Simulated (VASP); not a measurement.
```
CELL_PARAMETERS angstrom
      1.53791    -2.71087     0.00000
      1.53791     2.71087     0.00000
      0.00000     0.00000     3.42879
ATOMIC_POSITIONS crystal
  Hf 0.00000 0.00000 0.00000
  B  0.33333 0.66667 0.50000
  B  0.69800 0.36466 0.50000
```

The base run (VASP): PBE GGA, plane waves, VASP's PBE PAW potentials (set 64). Settings: 520 eV cut-off, 10×10×8 Γ-centred mesh, first-order Methfessel-Paxton smearing of 0.10 eV, potentials Hf_pv B.

The base run took about 30 core-seconds. The timings are rough (shared machines, no repeats); factors under 2 mean little.

Pressures at a finite cut-off hold a Pulay part. With the base run's potentials, raising the cut-off from 520 to 800 eV moves the pressure only from 12.77 to 12.83 GPa.

| setting | cost over the base run | electronic steps | bands | pressure (GPa) |
|---|---|---|---|---|
| POTCAR Hf B (PBE.64 set) | within a factor of 2 | 13 | 9 | 13.31 |
| POTCAR Hf_sv B (PBE.64 set) | within a factor of 2 | 13 | 13 | 13.08 |
| base run | reference | 13 | 12 | 12.77 |
| POTCAR Hf_pv B_s (PBE.64 set) | within a factor of 2 | 13 | 12 | 12.91 |
| ENCUT = 800 | about 2 times | 13 | 12 | 12.83 |
| ENCUT = 800, POTCAR Hf_pv B_h (PBE.64 set) | about 2 times | 13 | 12 | 12.50 |

Left out are runs that failed, have no time on record or changed the cell.

The compound is HfB2 in the AlB2 type structure. The cell was not relaxed at this level, it is distorted from the ideal structure.
